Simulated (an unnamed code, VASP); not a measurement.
# ZnO in two plane-wave programs

Aim: how closely do two programs agree when they are given the same cell, functional and k mesh? The cell is taken from a series of runs on this material, whose earlier steps may have relaxed, scaled, displaced or heated it; both programs get it as it stands.

Calculated with the unnamed code; plane waves, with VASP 6.6.1 beside it; HSE06.

## Step 1: Set-up

Symmetry: P6_3mc, No. 186, hexagonal system. The conventional cell has a = 3.250 Å, b = 3.250 Å, c = 5.207 Å, α = 90.00°, β = 90.00°, γ = 120.00°. Zn has 4 O at 1.97 to 1.99 Å nearest. O has 4 Zn at 1.97 to 1.99 Å nearest. Farther neighbours and most contacts between anions are not listed.

## Step 2: unnamed code: single point, HSE06

The unnamed code runs on its default PAW (the set named soft_2) files.

With cell and atoms fixed, the geometry can't cause a difference; cores, projectors, grids and the points listed under the comparison can.

The input, input.yaml:

```yaml
crystal:
  lattice:
    - [3.25, 0.0, 0.0]
    - [0.0, 5.207, 0.0]
    - [0.0, 0.0, 5.6291651246]
  atoms:
    - { symbol: Zn, position: [0.5, 0.0, 0.0] }
    - { symbol: O, position: [0.5, 0.382, 0.0] }
    - { symbol: Zn, position: [0.0, 0.5, 0.1666666672] }
    - { symbol: O, position: [0.0, 0.882, 0.1666666672] }
    - { symbol: Zn, position: [0.0, 0.0, 0.5000000001] }
    - { symbol: O, position: [0.0, 0.382, 0.5000000001] }
    - { symbol: Zn, position: [0.5, 0.5, 0.6666666673] }
    - { symbol: O, position: [0.5, 0.882, 0.6666666673] }
hamiltonian:
  xc: hse06
  pseudopotentials: { kind: paw, frozen_core: stored }
kpoints:
  mp_grid: { grid: [6, 4, 4] }
scf:
  occupations: { method: fixed }
  convergence: { dr2_threshold: 1.0e-09 }
output:
  eigenvalues: true
checkpoint:
  write: hse06.b.run
  compress: false
  write_wavefunctions: false
```

The run is started by

```bash
$ dft run input.yaml --threads 8 --pin off --max-ram 16384MiB --backend cpu --events-out ev --progress --plain --runs-dir out
```

Numbers of over 12 decimals in the logs are rounded to 6 here.

What it wrote:

```text
Engine: dft, x86_64-unknown-linux-gnu
Pseudopotentials: kind: paw
Pseudopotential: Zn, paw, valence charge 12, recommended cutoff 420 eV (normal), Zn.paw
Pseudopotential: O, paw, valence charge 6, recommended cutoff 420 eV (normal), O.paw
Functional definition: HSE06
  parameter a = 0.25
  parameter omega = 0.11/bohr
  exchange = pbe_x - a*pbe_x_sr(omega) + a*exact_x_sr(omega)
  correlation = pbe_c
davidson cushion auto → on  (no smearing: the cushion is to keep the highest requested band from converging to the state above it; pin scf.eigensolver.cushion to override)
Crystal: 8 atoms, lattice volume = 95.261 Å³
Basis set: ecut = 420 eV, 1865 PW (Γ)
Bands: 44, of which v1, the nominal top of the filled ones, is band 36 counted from 1 (35 counted from 0)
Symmetry: 8 space group operations
Space group: P63mc (ITA 186), of the structure as read, at distance tolerance 4.6e-5 Å
k-points: 36 of 96 (time reversal used)
Non-local potential: Zn, projectors of the file, l = 0: 2, l = 1: 2, l = 2: 3, l = 3: 1
Non-local potential: O, projectors of the file, l = 0: 2, l = 1: 2, l = 2: 1
PAW form: soft (Blöchl's): semilocal exchange-correlation on the pseudo side does not see the compensation charge
PAW frozen core: Zn, as the file was generated: the input asks for it (`frozen_core: stored`)
PAW frozen core: O, as the file was generated: the input asks for it (`frozen_core: stored`)
PAW one-centre angular grid: Zn, 590 points (default); XC on 64 Gauss nodes
PAW one-centre angular grid: O, 110 points (default); XC on 96 Gauss nodes
Initial density: superposition of atomic densities (neutral atoms: chi_scale 0, normalization atom), corrected by the library's trained network
Initial wavefunctions: pseudopotential atomic-orbital guess
Functional: x = pbe(κ = 0.804, μ = 0.219515), c = pbe(β = 0.066725), warm-up for x = pbe(κ = 0.804, μ = 0.219515) + 0.25 (exact − pbe) at short range (hse, ω = 0.207870 Å⁻¹), c = pbe(β = 0.066725); HSE06 as pw.x's `hse` composes it (authors' and Libxc's form: `xc: wpbeh`)
SCF iter   1: F=—  HF=-15547.331974 eV  |F-HF|=—  |Δ(HF+E_count)|=         —  Δρ=6.88e-4  dr2=1.46e-4  ethr=1.77e-3  ⟨swp⟩=8.3  Hψ=7795  notcnv=0
preconditioner: auto → none  [insulator: Δε(μ)=0.804 eV  Ē_g=12.665 eV  n_scr=34 (ndim 8)  ℏωp=32.3 eV  f_vac=0.036]
SCF iter   2: F=-15547.334106 eV  HF=-15547.333896 eV  |F-HF|=2.11e-4  |Δ(HF+E_count)|=   1.92e-3  Δρ=3.75e-4  dr2=3.71e-5  ethr=2.03e-7  ⟨swp⟩=6.8  Hψ=7336  notcnv=0  defer=18
SCF 1 stopped early in 2 iterations: F = -15547.334106 eV  dr2 = 3.71e-5
  greatest PAW one-centre occupation: 0.987 electrons in one spin orbital (limit 2), on the Zn atom at site 4 (counted from 0), in its partial waves of l = 2
Initial density: handed on by an earlier stage of this run
Initial wavefunctions: those handed on with the density
Functional: x = pbe(κ = 0.804, μ = 0.219515) + 0.25 (exact − pbe) at short range (hse, ω = 0.207870 Å⁻¹), c = pbe(β = 0.066725); HSE06 as pw.x's `hse` composes it (authors' and Libxc's form: `xc: wpbeh`)
Exchange kernel: α = 0.2500, screened, ω = 0.2079 Å⁻¹, Wigner–Seitz truncation, v(0) = 1045.7693 eV·Å³, q-mesh 6×4×4, nearest image of the exchange supercell L = 19.50 Å, pair-density grid 18×30×30, without the augmentation charges, whose exchange is taken in its separable form by FFT convolution over the k-point mesh (sized by the pseudopotential files, 24×36×40 at the most), smooth part of the exact exchange by density-matrix convolution
Frozen-core exchange: fock
SCF iter   1: F=—  HF=-15546.878764 eV  |F-HF|=—  |Δ(HF+E_count)|=         —  Δρ=2.64e-2  dr2=3.63e-1  ethr=5.15e-7  ⟨swp⟩=7.8  Hψ=9370  notcnv=0
preconditioner: auto → none  [insulator: Δε(μ)=2.582 eV  Ē_g=15.673 eV  n_scr=34 (ndim 8)  ℏωp=32.3 eV  f_vac=0.037]
SCF iter   2: F=—  HF=-15546.765096 eV  |F-HF|=—  |Δ(HF+E_count)|=   1.14e-1  Δρ=4.51e-3  dr2=1.43e-2  ethr=5.15e-7  ⟨swp⟩=5.1  Hψ=7869  notcnv=0
SCF iter   3: F=—  HF=-15546.797107 eV  |F-HF|=—  |Δ(HF+E_count)|=   3.20e-2  Δρ=5.87e-3  dr2=1.62e-2  ethr=5.15e-7  ⟨swp⟩=5.0  Hψ=6793  notcnv=0
SCF iter   4: F=—  HF=-15546.794562 eV  |F-HF|=—  |Δ(HF+E_count)|=   2.55e-3  Δρ=2.20e-3  dr2=2.04e-3  ethr=5.15e-7  ⟨swp⟩=4.0  Hψ=5957  notcnv=0
SCF iter   5: F=—  HF=-15546.797173 eV  |F-HF|=—  |Δ(HF+E_count)|=   2.61e-3  Δρ=1.15e-3  dr2=7.98e-4  ethr=5.15e-7  ⟨swp⟩=4.0  Hψ=5687  notcnv=0
SCF iter   6: F=—  HF=-15546.796923 eV  |F-HF|=—  |Δ(HF+E_count)|=   2.50e-4  Δρ=5.10e-4  dr2=2.35e-4  ethr=5.15e-7  ⟨swp⟩=3.4  Hψ=5096  notcnv=0
iter 7 solved again at ethr=9.41e-10 eV; its pass at ethr=2.99e-7 eV (dr2=6.77e-7 eV) is discarded
SCF iter   7: F=-15546.796855 eV  HF=-15546.796855 eV  |F-HF|=3.11e-8  |Δ(HF+E_count)|=   6.73e-5  Δρ=3.65e-5  dr2=2.08e-5  ethr=9.41e-10  ⟨swp⟩=4.0  Hψ=9676  notcnv=0
eigensolver tolerance schedule: the retry pair's looser diagonalisation over-reported the residual by 0.31 of it (diagonalisation noise at 0.32 of the residual, at the tolerance the schedule requests for it); recorded, not acted on — ethr = c·dr2/N_el stays at c = 1.0e-1
SCF 2 stopped early in 7 iterations: F = -15546.796855 eV  dr2 = 2.08e-5
  greatest PAW one-centre occupation: 0.989 electrons in one spin orbital (limit 2), on the Zn atom at site 4 (counted from 0), in its partial waves of l = 2
hybrid outer 1: dexx = +4.981e-2 eV, tail = 1.85e-4 eV
Exchange kernel: α = 0.2500, screened, ω = 0.2079 Å⁻¹, Wigner–Seitz truncation, v(0) = 1045.7693 eV·Å³, q-mesh 6×4×4, nearest image of the exchange supercell L = 19.50 Å, pair-density grid 18×30×30, without the augmentation charges, whose exchange is taken in its separable form by FFT convolution over the k-point mesh (sized by the pseudopotential files, 24×36×40 at the most), smooth part of the exact exchange by density-matrix convolution
Frozen-core exchange: fock
SCF iter   1: F=—  HF=-15546.794237 eV  |F-HF|=—  |Δ(HF+E_count)|=         —  Δρ=1.35e-4  dr2=1.28e-5  ethr=1.29e-6  ⟨swp⟩=3.1  Hψ=3730  notcnv=0
preconditioner: auto → none  [insulator: Δε(μ)=2.513 eV  Ē_g=15.425 eV  n_scr=34 (ndim 8)  ℏωp=32.3 eV  f_vac=0.048]
iter 2 solved again at ethr=1.42e-10 eV; its pass at ethr=1.37e-8 eV (dr2=1.02e-7 eV) is discarded
SCF iter   2: F=—  HF=-15546.794240 eV  |F-HF|=—  |Δ(HF+E_count)|=   2.64e-6  Δρ=1.62e-5  dr2=6.67e-7  ethr=1.42e-10  ⟨swp⟩=2.8  Hψ=9250  notcnv=0
SCF iter   3: F=—  HF=-15546.794243 eV  |F-HF|=—  |Δ(HF+E_count)|=   3.66e-6  Δρ=1.97e-5  dr2=2.41e-7  ethr=1.40e-10  ⟨swp⟩=4.7  Hψ=6560  notcnv=0  defer=4
SCF iter   4: F=—  HF=-15546.794243 eV  |F-HF|=—  |Δ(HF+E_count)|=   6.77e-8  Δρ=1.80e-6  dr2=1.10e-8  ethr=1.40e-10  ⟨swp⟩=3.6  Hψ=4988  notcnv=0
SCF iter   5: F=—  HF=-15546.794243 eV  |F-HF|=—  |Δ(HF+E_count)|=   8.06e-8  Δρ=3.73e-6  dr2=8.88e-9  ethr=2.20e-12  ⟨swp⟩=5.2  Hψ=6558  notcnv=0  defer=21
SCF iter   6: F=-15546.794243 eV  HF=-15546.794243 eV  |F-HF|=3.64e-12  |Δ(HF+E_count)|=   3.16e-9  Δρ=2.24e-7  dr2=6.22e-10  ethr=2.20e-12  ⟨swp⟩=4.0  Hψ=5756  notcnv=0
SCF 3 converged in 6 iterations: F = -15546.794243 eV  dr2 = 6.22e-10
hybrid outer 2: dexx = +3.194e-6 eV, tail = 5.99e-8 eV, Δε = 5.09e-3 eV (about 1.14e-4 eV left of the loop's levels)
the search or the solves at the SCF's close seem to have found levels that the self-consistency loop had missed (the run counts 1). By its estimate they hold under 1e-12 electrons; where the run keeps them, the occupations were computed again with them
hybrid SCF converged: 2 outer / 13 inner (+2 warm-up), last move |dexx| = 3.19e-6 eV, tail = 5.99e-8 eV
Stability not checked: this state was not tested for a lower state beside it, because the functional holds exact exchange (a hybrid, or Hartree-Fock), whose exchange loop this test does not read (fock_operator; see scf.lower_state_search)
Free energy (F): -15546.794243 eV
Frozen-core exchange: fock
Harris-Foulkes:  -15546.794243 eV  (|F-HF|=3.64e-12)
Internal energy: -15546.794243 eV  (E = F + TS)
E sigma→0 (E₀):  -15546.794243 eV
Fermi energy:    5.932352 eV
--- Per-component energies (eV) ---
  E_band       = -16.445618
  E_kinetic    = 1226.548639
  E_local      = -8052.871761  (includes V_loc(G=0)·N_el)
  E_nonlocal   = 2689.281301
  E_hartree    = 3329.464602
  E_xc         = -668.038663
  E_vxc        = -461.347617  (∫ρ·V_xc dr)
  E_exx        = -245.376649  (= α·E_x^exact, valence–valence)
  E_paw        = -7901.882997  (= ΣΔE_a)
  E_vpaw       = -1586.239724  (= ΣTr[D̂ρ^β])
  E_aug_tail   = 0.008362  (compensation charges beyond the density's cutoff)
  E_ewald      = -5923.927077
  E_smearing   = -0.000000  (= −TS)
  E_closure    = -0.000000  (closes the sum)
  Σ components = -15546.794243   (vs F -15546.794243, Δ=0.00e0)
--- Band table (eV; the first three rows and the last of 36) ---
  k-point 0: bands = [... 32 lower, 5.0935, 5.8558, 5.9318, 5.9324, 8.4461, 13.1495, 13.7419, 14.6276, ... 4 higher]
  k-point 1: bands = [... 32 lower, 5.1761, 5.1902, 5.7423, 5.8102, 9.3550, 12.6008, 13.8073, 15.5014, ... 4 higher]
  k-point 2: bands = [... 32 lower, 5.4020, 5.4020, 5.5026, 5.5026, 10.9633, 10.9633, 15.1050, 15.1050, ... 4 higher]
  k-point 35: bands = [... 32 lower, 4.5095, 4.5095, 4.5095, 4.5095, 13.4966, 13.4966, 13.4966, 13.4966, ... 4 higher]
```

Elapsed: 30 s, on 8 threads of Intel Xeon at 2.70GHz, shared host; peak memory 3.2 GiB.

Reading the cycles: dr2 is the Hartree energy of the density residual (eV), the measure of convergence; HF is the Harris–Foulkes estimate of the energy, which meets the free energy F at convergence.

## Step 3: VASP: single point, HSE06

The same cell, functional and mesh now go to VASP, with its own data sets.

Lines of VASP's logs that name or quote its potential files are left out.

The run reads the wave functions of an earlier VASP run, which isn't shown here.

The input, INCAR:

```
SYSTEM = ZnO
PREC = Accurate
ENCUT = 520
EDIFF = 1E-06
NELM = 100
ISMEAR = 0
SIGMA = 0.01
LREAL = .FALSE.
ALGO = Normal
LHFCALC = .TRUE.
AEXX = 0.25
GGA = PE
HFSCREEN = 0.208
LASPH = .TRUE.
NBANDS = 44
PRECFOCK = Fast
LORBIT = 11
LWAVE = .FALSE.
LCHARG = .FALSE.
KPAR = 8
NCORE = 2
ISIF = 2
```

The input, POSCAR:

```
ZnO
1.0
    3.2500000000      0.0000000000      0.0000000000
    0.0000000000      5.2070000000      0.0000000000
    0.0000000000      0.0000000000      5.6291651246
Zn O
4 4
Direct
    0.5000000000      0.0000000000      0.0000000000
    0.0000000000      0.5000000000      0.1666666672
    0.0000000000      0.0000000000      0.5000000001
    0.5000000000      0.5000000000      0.6666666673
    0.5000000000      0.3820000000      0.0000000000
    0.0000000000      0.8820000000      0.1666666672
    0.0000000000      0.3820000000      0.5000000001
    0.5000000000      0.8820000000      0.6666666673
```

The input, KPOINTS:

```
Automatic mesh
0
Gamma
6 4 4
0 0 0
```

PAW data sets: Zn and O (PBE family, release 64).

The run is started by

```bash
$ mpirun -np 16 vasp_std
```

What it wrote:

```text
[banner, memory and clock lines left out]
running   16 mpi-ranks, on    1 nodes
 distrk:  each k-point on    2 cores,    8 groups
 distr:  one band on    2 cores,    1 groups

 POSCAR found type information on POSCAR ZnO
 POSCAR found :  2 types and       8 ions
 LDA part: xc-table for (Slater+PW92), standard interpolation
 found WAVECAR, reading the header
 POSCAR, INCAR and KPOINTS ok, starting setup
 FFT: planning ... GRIDC
 FFT: planning ... GRID_SOFT
 FFT: planning ... GRID
 reading WAVECAR
 the WAVECAR file was read successfully
 initial charge from wavefunction
 entering main loop
       N       E                     dE             d eps       ncg     rms          rms(c)
DAV:   1    -0.454556680555E+02   -0.45456E+02   -0.27462E+00  3880   0.425E+01    0.348E+00
DAV:   2    -0.454234854150E+02    0.32183E-01   -0.11938E+00  3712   0.143E+01    0.117E+00
DAV:   3    -0.454262036386E+02   -0.27182E-02   -0.10516E-01  4008   0.415E+00    0.637E-01
DAV:   4    -0.454265292801E+02   -0.32564E-03   -0.14609E-02  3400   0.759E-01    0.351E-01
DAV:   5    -0.454259949783E+02    0.53430E-03   -0.45038E-04  4464   0.265E-01    0.205E-01
DAV:   6    -0.454257976581E+02    0.19732E-03   -0.13236E-04  4404   0.134E-01    0.122E-01
DAV:   7    -0.454257425127E+02    0.55145E-04   -0.63793E-05  3564   0.557E-02    0.736E-02
DAV:   8    -0.454257250125E+02    0.17500E-04   -0.13151E-05  3004   0.311E-02    0.430E-02
DAV:   9    -0.454257189744E+02    0.60381E-05   -0.37060E-06  2876   0.158E-02    0.253E-02
DAV:  10    -0.454257168838E+02    0.20906E-05   -0.17704E-06  2176   0.101E-02    0.151E-02
DAV:  11    -0.454257160687E+02    0.81505E-06   -0.67739E-07  2028   0.631E-03
   1 F= -.45425716E+02 E0= -.45425716E+02  d E =-.154906E-11
```

OUTCAR, selected parts (step 3):

```text
ion  position               nearest neighbor table
   1  0.500  0.000  0.000-   8 1.97   6 1.97   6 1.97   5 1.99
   2  0.000  0.500  0.167-   7 1.97   5 1.97   5 1.97   6 1.99
   3  0.000  0.000  0.500-   6 1.97   8 1.97   8 1.97   7 1.99
   4  0.500  0.500  0.667-   5 1.97   7 1.97   7 1.97   8 1.99
   5  0.500  0.382  0.000-   4 1.97   2 1.97   2 1.97   1 1.99
   6  0.000  0.882  0.167-   3 1.97   1 1.97   1 1.97   2 1.99
   7  0.000  0.382  0.500-   2 1.97   4 1.97   4 1.97   3 1.99
   8  0.500  0.882  0.667-   1 1.97   3 1.97   3 1.97   4 1.99

  LATTYP: Found a simple orthorhombic cell.
 ALAT       =     3.2500000000
 B/A-ratio  =     1.6021538462
 C/A-ratio  =     1.7320508076

 Subroutine GETGRP returns: Found  4 space group operations
 (whereof  2 operations were pure point group operations)

The static configuration has the point symmetry C_1h.
 The point group associated with its full space group is C_2v.

 Found     36 irreducible k-points:

   k-points           NKPTS =     36   k-points in BZ     NKDIM =     96   number of bands    NBANDS=     44

   dimension x,y,z NGX =    24 NGY =   40 NGZ =   42
   dimension x,y,z NGXF=    48 NGYF=   80 NGZF=   84

   ENCUT  =  520.0 eV  38.22 Ry    6.18 a.u.   6.04  9.68 10.47*2*pi/ulx,y,z

   NELECT =      72.0000    total number of electrons

 k-points in reciprocal lattice and weights: Automatic mesh
   0.00000000  0.00000000  0.00000000       0.010
   0.16666667  0.00000000  0.00000000       0.021
   0.33333333  0.00000000  0.00000000       0.021
   0.50000000  0.00000000  0.00000000       0.010
   0.00000000  0.25000000  0.00000000       0.021
   0.16666667  0.25000000  0.00000000       0.042
   0.33333333  0.25000000  0.00000000       0.042
   0.50000000  0.25000000  0.00000000       0.021
   0.00000000  0.50000000  0.00000000       0.010
[...]
0.33333333  0.50000000  0.50000000       0.021
   0.50000000  0.50000000  0.50000000       0.010

  exchange ACFDT corr.  =         0.00000000  see jH, gK, PRB 81, 115126

 average (electrostatic) potential at core
       1 -28.2728       2 -28.2728       3 -28.2728       4 -28.2728       5 -66.8852
       6 -66.8852       7 -66.8852       8 -66.8852

 E-fermi :  -0.0178

 k-point     1 :       0.0000    0.0000    0.0000
  band No.  band energies     occupation
    ...
     32      -0.9046      2.00000
     33      -0.9044      2.00000
     34      -0.1377      2.00000
     35      -0.0607      2.00000
     36      -0.0601      2.00000
     37       2.4129      0.00000
     38       7.1107      0.00000
     39       7.7107      0.00000
     40       8.6027      0.00000
     41       9.3687      0.00000
    ...

 k-point     2 :       0.1667    0.0000    0.0000
  band No.  band energies     occupation
    ...
     32      -1.3953      2.00000
     33      -1.3145      2.00000
     34      -0.9048      2.00000
     35      -0.2881      2.00000
     36      -0.2421      2.00000
     37       3.5642      0.00000
     38       7.9680      0.00000
     39       8.4602      0.00000
     40       9.2701      0.00000
     41       9.3873      0.00000
    ...

 k-point     3 :       0.3333    0.0000    0.0000
  band No.  band energies     occupation
    ...
     32      -2.1413      2.00000
     33      -1.9554      2.00000
     34      -1.8697      2.00000
     35      -0.7883      2.00000
     36      -0.7213      2.00000
     37       5.5641      0.00000
     38       9.3821      0.00000
     39       9.4961      0.00000
     40       9.8234      0.00000
     41       9.8234      0.00000
    ...

  Total        0.9694965      0.9384727      0.9719560      0.0000000      0.0000000      0.0000000
  in kB       16.3057927     15.7840078     16.3471575      0.0000000      0.0000000      0.0000000
  external PRESSURE =      16.1456527 kB  Pullay stress =       0.0000000 kB

  energy-cutoff  :      520.00
  volume of cell :       95.26
      direct lattice vectors                 reciprocal lattice vectors
     3.250000000  0.000000000  0.000000000     0.307692308  0.000000000  0.000000000
     0.000000000  5.207000000  0.000000000     0.000000000  0.192049165  0.000000000
     0.000000000  0.000000000  5.629165125     0.000000000  0.000000000  0.177646237

 POSITION                                       TOTAL-FORCE (eV/Angst)
 -----------------------------------------------------------------------------------
      1.62500      0.00000      0.00000        -0.000000      0.026563      0.000379
      0.00000      2.60350      0.93819         0.000000      0.026563     -0.000379
      0.00000      0.00000      2.81458         0.000000      0.026563      0.000379
      1.62500      2.60350      3.75278         0.000000      0.026563     -0.000379
      1.62500      1.98907      0.00000        -0.000000     -0.026563     -0.000026
      0.00000      4.59257      0.93819        -0.000000     -0.026563      0.000026
      0.00000      1.98907      2.81458        -0.000000     -0.026563     -0.000026
      1.62500      4.59257      3.75278        -0.000000     -0.026563      0.000026
 -----------------------------------------------------------------------------------
    total drift:                               -0.000001     -0.004020      0.000028

  FREE ENERGIE OF THE ION-ELECTRON SYSTEM (eV)
  ---------------------------------------------------
  free  energy   TOTEN  =       -45.4257160687 eV

  energy  without entropy=      -45.4257160687  energy(sigma->0) =      -45.42571607

 total charge
# of ion       s       p       d       tot
------------------------------------------
    1        0.424   0.481   9.938  10.843
    2        0.424   0.481   9.938  10.843
    3        0.424   0.481   9.938  10.843
    4        0.424   0.481   9.938  10.843
    5        1.549   3.499   0.000   5.049
    6        1.549   3.499   0.000   5.049
    7        1.549   3.499   0.000   5.049
    8        1.549   3.499   0.000   5.049
--------------------------------------------------
tot          7.894  15.920  39.750  63.565

[... 3 further parts left out ...]
```

The run ends at a pressure of 1.61 GPa, with forces up to 0.027 eV/Å.

## Step 4: Differences

Known differences besides the potentials themselves: exact exchange at q = 0 is treated differently, which shows on coarse meshes; fixed occupations in the unnamed code, narrow Gaussian smearing in VASP; the cutoff is 420 eV in the unnamed code and 520 eV in VASP; VASP takes a coarser grid for exact exchange (PRECFOCK = Fast). Total energies have different zeros and are not compared.

Both answers:

| quantity | unnamed code | VASP | difference |
| --- | --- | --- | --- |
| gap on the k mesh (eV) | 2.514 | 2.473 | +0.041 |

A gap on the mesh is an upper bound, since the band edges may lie between its points.

## Step 5: Summary of results

| Property | Result |
| --- | --- |
| difference in gap on the k mesh (single point, HSE06) | 0.041 eV |

The difference in gap on the k mesh is 0.041 eV (single point, HSE06), within the 0.08 eV picked in this series as the mark of a large difference. How closely two codes agree says nothing of how well the functional describes the real material.

[Lines on the potential files, build, host, timing and source positions are cut from VASP's logs without a mark.]

[Logs are printed without paths, hosts, clocks, repeated set-up lines and the standing remarks that a program may print on its own settings, such as how far it seeks lower states.]

[Hosts, paths, dates, database ids (printed as entryN), source tags and the programs' standing remarks are cut or masked in the printed files.]

[VASP runs that did not converge can be left out without a line of their own.]
